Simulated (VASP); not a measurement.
# Na3SeBr (Pm-3m) in VASP: further runs

The runs below take Na3SeBr through single point, with PBEsol.

Program: VASP 6.6.1. These are calculated values, not measurements. Logs are shortened: lines on timing, memory, paths and dates and some standing lists are left out, and cuts for length are marked.

### Step 1. The cell of the first run

The structure is cubic, space group Pm-3m (No. 221). Conventional cell: a = 5.361 Å, b = 5.361 Å, c = 5.361 Å, α = 90.00°, β = 90.00°, γ = 90.00°. Within 5.0 Å of Br (site symmetry m-3m) lie 12 Na at 3.79 Å and 8 Se at 4.64 Å. Se (site symmetry m-3m) has 6 Na at 2.68 Å within 3.5 Å. Within 3.5 Å of Na (site symmetry 4/mmm) lie 2 Se at 2.68 Å.

### Step 2. Single point, PBEsol

File INCAR:

```
PREC = Accurate
ENCUT = 500
EDIFF = 1E-6
ISMEAR = 0
SIGMA = 0.02
LREAL = F
LASPH = T
NELM = 120
ALGO = Normal
ISIF = 2
LWAVE = F
LCHARG = T
GGA = PS
LELF = T
LVHAR = T
NBANDS = 25
GGA_COMPAT = F
```

File KPOINTS:

```
regular mesh
0
Gamma
  4 4 4
```

File POSCAR:

```
Na3SeBr
1.0
    5.3608352457      0.0000000000      0.0000000000
    0.0000000000      5.3608352457      0.0000000000
    0.0000000000      0.0000000000      5.3608352457
Br Se Na
1 1 3
Direct
    0.0000000000      0.0000000000      0.0000000000
    0.5000000000      0.5000000000      0.5000000000
    0.5000000000      0.5000000000      0.0000000000
    0.0000000000      0.5000000000      0.5000000000
    0.5000000000      0.0000000000      0.5000000000
```

Potentials or basis: VASP PAW PBE potentials, release 64 (Br, Se, Na_pv).

Started as:

```
cat potpaw_PBE.64/Br/POTCAR potpaw_PBE.64/Se/POTCAR potpaw_PBE.64/Na_pv/POTCAR > POTCAR
mpirun -np 1 vasp_std > vasp.out
```

OUTCAR:

```text
PREC = Accurate
   ENCUT = 500
   EDIFF = 1E-6
   ISMEAR = 0
   LREAL = F
   LASPH = T
   NELM = 120
   ISIF = 2
   GGA = PS

 ion  position               nearest neighbor table
   1  0.000  0.000  0.000-
   2  0.500  0.500  0.500-   3 2.68   4 2.68   5 2.68   3 2.68   5 2.68   4 2.68
   3  0.500  0.500  0.000-   2 2.68   2 2.68
   4  0.000  0.500  0.500-   2 2.68   2 2.68
   5  0.500  0.000  0.500-   2 2.68   2 2.68

  LATTYP: Found a simple cubic cell.
 ALAT       =     5.3608352457

  Lattice vectors:

 A1 = (   5.3608352457,   0.0000000000,   0.0000000000)
 A2 = (   0.0000000000,   5.3608352457,   0.0000000000)
 A3 = (   0.0000000000,   0.0000000000,   5.3608352457)

Analysis of symmetry for initial positions (statically):
=====================================================================
 Subroutine PRICEL returns:
 Original cell was already a primitive cell.

 Routine SETGRP: Setting up the symmetry group for a
 simple cubic supercell.

 Subroutine GETGRP returns: Found 48 space group operations
 (whereof 48 operations were pure point group operations)
 out of a pool of 48 trial point group operations.

The static configuration has the point symmetry O_h .

Analysis of symmetry for dynamics (positions and initial velocities):
=====================================================================
 Subroutine PRICEL returns:
 Original cell was already a primitive cell.

 Routine SETGRP: Setting up the symmetry group for a
 simple cubic supercell.

 Subroutine GETGRP returns: Found 48 space group operations
 (whereof 48 operations were pure point group operations)
 out of a pool of 48 trial point group operations.

The dynamic configuration has the point symmetry O_h .

 Subroutine INISYM returns: Found 48 space group operations
 (whereof 48 operations are pure point group operations),
 and found     1 'primitive' translations

----------------------------------------------------------------------------------------

                                     Primitive cell

  volume of cell :     154.0627

  direct lattice vectors                    reciprocal lattice vectors
     5.360835246  0.000000000  0.000000000     0.186538096  0.000000000  0.000000000
     0.000000000  5.360835246  0.000000000     0.000000000  0.186538096  0.000000000
     0.000000000  0.000000000  5.360835246     0.000000000  0.000000000  0.186538096

  length of vectors
     5.360835246  5.360835246  5.360835246     0.186538096  0.186538096  0.186538096

  position of ions in fractional coordinates (direct lattice)
     0.000000000  0.000000000  0.000000000
     0.500000000  0.500000000  0.500000000
     0.500000000  0.500000000  0.000000000
     0.000000000  0.500000000  0.500000000
     0.500000000  0.000000000  0.500000000

  ion indices of the primitive-cell ions
   primitive index   ion index
                 1           1
                 2           2
                 3           3
                 4           4
                 5           5

----------------------------------------------------------------------------------------

 KPOINTS: regular mesh

Automatic generation of k-mesh.
 Grid dimensions read from file:
 generate k-points for:    4    4    4

 Generating k-lattice:

  Cartesian coordinates                     Fractional coordinates (reciprocal lattice)
     0.046634524  0.000000000  0.000000000     0.250000000  0.000000000  0.000000000
     0.000000000  0.046634524  0.000000000     0.000000000  0.250000000  0.000000000
     0.000000000  0.000000000  0.046634524     0.000000000  0.000000000  0.250000000

  Length of vectors
     0.046634524  0.046634524  0.046634524

  Shift w.r.t. Gamma in fractional coordinates (k-lattice)
     0.000000000  0.000000000  0.000000000

 Subroutine IBZKPT returns following result:
 ===========================================

 Found     10 irreducible k-points:

 Following reciprocal coordinates:
            Coordinates               Weight
  0.000000  0.000000  0.000000      1.000000
  0.250000  0.000000  0.000000      6.000000
  0.500000  0.000000  0.000000      3.000000
  0.250000  0.250000  0.000000     12.000000
  0.500000  0.250000  0.000000     12.000000
  0.500000  0.500000  0.000000      3.000000
  0.250000  0.250000  0.250000      8.000000
  0.500000  0.250000  0.250000     12.000000
  0.500000  0.500000  0.250000      6.000000
  0.500000  0.500000  0.500000      1.000000
   k-points           NKPTS =     10   k-points in BZ     NKDIM =     10   number of bands    NBANDS=     25
   number of dos      NEDOS =    301   number of ions     NIONS =      5
   total plane-waves  NPLWV =  64000
   dimension x,y,z NGX =    40 NGY =   40 NGZ =   40
   dimension x,y,z NGXF=    80 NGYF=   80 NGZF=   80
   ions per type =               1   1   3
   NGX,Y,Z   is equivalent  to a cutoff of  12.40, 12.40, 12.40 a.u.
   NGXF,Y,Z  is equivalent  to a cutoff of  24.81, 24.81, 24.81 a.u.
 SYSTEM =  unknown system
   PREC   = accura    normal or accurate (medium, high low for compatibility)
   ISTART =      0    job   : 0-new  1-cont  2-samecut
   ICHARG =      2    charge: 1-file 2-atom 10-const
   ISPIN  =      1    spin polarized calculation?
   LNONCOLLINEAR =      F non collinear calculations
   LSORBIT =      F    spin-orbit coupling
   LASPH  =      T    aspherical Exc in radial PAW
   ENCUT  =  500.0 eV  36.75 Ry    6.06 a.u.   9.77  9.77  9.77*2*pi/ulx,y,z
   NELM   =    120;   NELMIN=  2; NELMDL= -5     # of ELM steps
   EDIFF  = 0.1E-05   stopping-criterion for ELM
   LREAL  =      F    real-space projection
   EDIFFG = 0.1E-04   stopping-criterion for IOM
   NSW    =      0    number of steps for IOM
   IBRION =     -1    ionic relax: 0-MD 1-quasi-New 2-CG
   NFREE  =      0    steps in history (QN), initial steepest desc. (CG)
   ISIF   =      2    stress and relaxation
   ISYM   =      2    0-nonsym 1-usesym 2-fastsym
   POTIM  = 0.5000    time-step for ionic-motion
   TEBEG  =    0.0;   TEEND  =   0.0 temperature during run
   PSTRESS=    0.0 pullay stress
   NELECT =      34.0000    total number of electrons
   NUPDOWN=      -1.0000    fix difference up-down
   EMIN   =  10.00;   EMAX   =-10.00  energy-range for DOS
   EFERMI =   0.00;   METHOD = LEGACY
   ISMEAR =     0;   SIGMA  =   0.02  broadening in eV -4-tet -1-fermi 0-gaus
   EFERMI_NEDOS =   21; number of points for ismear=-14 and -15
   IALGO  =     38    algorithm
   IMIX   =      4    mixing-type and parameters
     AMIX     =   0.40;   BMIX     =  1.00
     AMIX_MAG =   1.60;   BMIX_MAG =  1.00
  volume/ion in A,a.u.               =      30.81       207.93
  Fermi-wavevector in a.u.,A,eV,Ry     =   0.989317  1.869537 13.316669  0.978748
  Thomas-Fermi vector in A             =   2.120907
   LORBIT       =      0    0 simple, 1 ext, 2 COOP (PROOUT), +10 PAW based schemes
   GGA     = PS    functional components
   LHFCALC =     F    Hartree Fock is set to
   AEXX    =    0.0000 exact exchange contribution
   IVDW    =     0    specifies the selected vdW correction
   LEPSILON=     F    determine dielectric tensor
   LRPA    =     F    only Hartree local field effects (RPA)
 non-spin polarized calculation
 Gauss-broadening in eV      SIGMA  =   0.02
  energy-cutoff  :      500.00
  volume of cell :      154.06
 maximum number of plane-waves:      3948
 NGX is ok and might be reduce to    40
   NGX = 19   NGY = 19   NGZ = 19

 number of electron      33.9999920 magnetization

 Free energy of the ion-electron system (eV)
  ---------------------------------------------------
  ext. energy  EPLUGINS =         0.00000000
  ---------------------------------------------------
  free energy    TOTEN  =       -15.31081287 eV

  energy without entropy =      -15.31081287  energy(sigma->0) =      -15.31081287

 E-fermi :  -0.8225     XC(G=0):  -7.2263

 val. band max:       -0.9858390096   @ k =   0.0000   0.0000   0.0000
 cond. band min:       1.3540787756   @ k =   0.0000   0.0000   0.0000
 fundamental gap:      2.3399177852
 Fermi energy:        -0.8224568605

 k-point     1 :       0.0000    0.0000    0.0000
  band No.  band energies     occupation
      1     -23.2561      2.00000
      2     -23.2561      2.00000
      3     -23.2561      2.00000
      4     -23.2505      2.00000
      5     -23.2505      2.00000
      6     -23.2505      2.00000
[... 17 lines left out ...]
     24       7.9316      0.00000
     25       7.9316      0.00000

 k-point     2 :       0.2500    0.0000    0.0000
  band No.  band energies     occupation
      1     -23.2552      2.00000
      2     -23.2550      2.00000
      3     -23.2550      2.00000
      4     -23.2510      2.00000
      5     -23.2510      2.00000
      6     -23.2505      2.00000
[... 17 lines left out ...]
     24       7.0998      0.00000
     25       7.2933      0.00000

 k-point     3 :       0.5000    0.0000    0.0000
  band No.  band energies     occupation
      1     -23.2543      2.00000
      2     -23.2533      2.00000
      3     -23.2533      2.00000
      4     -23.2521      2.00000
      5     -23.2521      2.00000
      6     -23.2506      2.00000
[... 17 lines left out ...]
     24       6.8969      0.00000
     25       6.8969      0.00000

 k-point     4 :       0.2500    0.2500    0.0000
  band No.  band energies     occupation
      1     -23.2577      2.00000
      2     -23.2541      2.00000
      3     -23.2533      2.00000
      4     -23.2523      2.00000
      5     -23.2513      2.00000
      6     -23.2476      2.00000
[... 17 lines left out ...]
     24       6.3828      0.00000
     25       8.1875      0.00000
[... 85 lines left out ...]
 k-point     8 :       0.5000    0.2500    0.2500
  band No.  band energies     occupation
      1     -23.2591      2.00000
      2     -23.2581      2.00000
      3     -23.2570      2.00000
      4     -23.2481      2.00000
      5     -23.2464      2.00000
      6     -23.2455      2.00000
[... 17 lines left out ...]
     24       7.8847      0.00000
     25       8.3756      0.00000

 k-point     9 :       0.5000    0.5000    0.2500
  band No.  band energies     occupation
      1     -23.2612      2.00000
      2     -23.2586      2.00000
      3     -23.2586      2.00000
      4     -23.2460      2.00000
      5     -23.2460      2.00000
      6     -23.2434      2.00000
[... 17 lines left out ...]
     24       8.1147      0.00000
     25       8.5643      0.00000

 k-point    10 :       0.5000    0.5000    0.5000
  band No.  band energies     occupation
      1     -23.2612      2.00000
      2     -23.2612      2.00000
      3     -23.2612      2.00000
      4     -23.2434      2.00000
      5     -23.2434      2.00000
      6     -23.2434      2.00000
[... 17 lines left out ...]
     24       6.9787      0.00000
     25       7.4313      0.00000

------------------------ aborting loop because EDIFF is reached ----------------------------------------

  FORCE on cell =-STRESS in cart. coord.  units (eV):
  Direction    XX          YY          ZZ          XY          YZ          ZX
  --------------------------------------------------------------------------------------
  -------------------------------------------------------------------------------------
  Total        0.3375460      0.3375460      0.3375460     -0.0000000      0.0000000     -0.0000000
  in kB        3.5103153      3.5103153      3.5103153     -0.0000000      0.0000000     -0.0000000
  external PRESSURE =       3.5103153 kB  Pullay stress =       0.0000000 kB

 VOLUME and BASIS-vectors are now :
 -----------------------------------------------------------------------------
  energy-cutoff  :      500.00
  volume of cell :      154.06
      direct lattice vectors                 reciprocal lattice vectors
     5.360835246  0.000000000  0.000000000     0.186538096  0.000000000  0.000000000
     0.000000000  5.360835246  0.000000000     0.000000000  0.186538096  0.000000000
     0.000000000  0.000000000  5.360835246     0.000000000  0.000000000  0.186538096

 POSITION                                       TOTAL-FORCE (eV/Angst)
 -----------------------------------------------------------------------------------
      0.00000      0.00000      0.00000         0.000000      0.000000      0.000000
      2.68042      2.68042      2.68042         0.000000      0.000000      0.000000
      2.68042      2.68042      0.00000         0.000000      0.000000      0.000000
      0.00000      2.68042      2.68042         0.000000      0.000000      0.000000
      2.68042      0.00000      2.68042         0.000000      0.000000      0.000000
 -----------------------------------------------------------------------------------
    total drift:                               -0.000000      0.000000     -0.000000

  FREE ENERGIE OF THE ION-ELECTRON SYSTEM (eV)
  ---------------------------------------------------
  free  energy   TOTEN  =       -15.3108128713 eV

  energy  without entropy=      -15.3108128713  energy(sigma->0) =      -15.31081287
```

Run time: 60 s. Hardware: 1 thread of Intel Xeon 8259CL, shared host; peak memory 0.25 GiB.

Results:

```yaml
Free_energy: -15.3108 eV
Pressure: 0.4 GPa
Band_gap_on_the_k_mesh: 2.34 eV
```

Caveat: the PAW data sets were made with another functional, which shifts forces and pressure a little.

### Step 3. Single point, PBEsol

This run uses another cell than the first one, of 31.28 Å³/atom.

File INCAR:

```
PREC = Accurate ; ENCUT = 500
EDIFF = 1E-6 ; ISMEAR = 0
SIGMA = 0.02 ; LREAL = F
LASPH = T ; NELM = 120
ALGO = Normal ; ISIF = 2
LWAVE = F ; LCHARG = F
GGA = PS ; NBANDS = 25
GGA_COMPAT = F
```

File KPOINTS:

```
regular mesh
0
Gamma
  5 5 5
```

Changes to POSCAR since step 2:

```diff
@@ -2,5 +2,5 @@
 1.0
-    5.3608352457      0.0000000000      0.0000000000
-    0.0000000000      5.3608352457      0.0000000000
-    0.0000000000      0.0000000000      5.3608352457
+    5.3879106305      0.0000000000      0.0000000000
+    0.0000000000      5.3879106305      0.0000000000
+    0.0000000000      0.0000000000      5.3879106305
 Br Se Na
```

Potentials or basis: VASP PAW PBE potentials, release 64 (Br, Se, Na_pv).

Started as:

```
cat potpaw_PBE.64/Br/POTCAR potpaw_PBE.64/Se/POTCAR potpaw_PBE.64/Na_pv/POTCAR > POTCAR
mpirun -np 1 vasp_std > vasp.out
```

Wall time 62 s (1 thread of Intel Xeon 8259CL, shared host); peak memory 0.25 GiB.

It converged, with:

```yaml
Free_energy: -15.3148 eV
Pressure: 0.1 GPa
Band_gap_on_the_k_mesh: 2.32 eV
```

Levels at points of the mesh, in eV from the valence-band top:
```tsv
k point	band 13	band 14	band 15	band 16	band 17	band 18	band 19	band 20	band 21	band 22
(0.00, 0.00, 0.00)	-1.11	-1.11	0.00	0.00	0.00	2.32	4.96	4.96	7.79	7.79
```

Caveat: the PAW data sets were made with another functional, which shifts forces and pressure a little.

### Step 4. Single point, PBEsol

This run uses another cell than the first one, of 31.28 Å³/atom.

File INCAR:

```
PREC     = Accurate       # precision mode
ENCUT    = 500            # plane-wave cutoff, eV
EDIFF    = 1E-6           # SCF threshold, eV
ISMEAR   = 0              # smearing method
SIGMA    = 0.02           # smearing width, eV
LREAL    = F              # projectors in reciprocal space
LASPH    = T              # aspherical terms in the spheres
NELM     = 120            # most SCF steps
ALGO     = Normal         # electronic algorithm
ISIF     = 2              # what is computed and relaxed
LWAVE    = F              # write WAVECAR
LCHARG   = F              # write CHGCAR
GGA      = PS             # functional
NBANDS   = 25             # bands
GGA_COMPAT= F
```

File KPOINTS:

```
Automatic mesh
0
Gamma
  4 4 4
```

POSCAR is that of step 3.

Started as:

```
cat potpaw_PBE.64/Br/POTCAR potpaw_PBE.64/Se/POTCAR potpaw_PBE.64/Na_pv/POTCAR > POTCAR
mpirun -np 1 vasp_std > vasp.out
```

It took 61 s on 1 thread of Intel Xeon 8259CL, shared host; peak memory 0.25 GiB.

The run converged. Its results:

- Free energy: -15.3143 eV
- Pressure: 0.1 GPa
- Band gap on the k mesh: 2.32 eV

Levels at points of the mesh, in eV from the valence-band top:
```tsv
k point	band 15	band 16	band 17	band 18	band 19	band 20
(0.00, 0.00, 0.00)	0.00	0.00	0.00	2.32	4.96	4.96
(0.50, 0.00, 0.00)	-0.89	-0.20	-0.20	4.63	4.71	6.00
(0.50, 0.50, 0.00)	-0.20	-0.20	-0.15	4.10	4.64	6.30
(0.50, 0.50, 0.50)	-0.73	-0.73	-0.73	5.74	5.74	5.74
```

Caveat: the PAW data sets were made with another functional, which shifts forces and pressure a little.

[end of part 1 of 2]
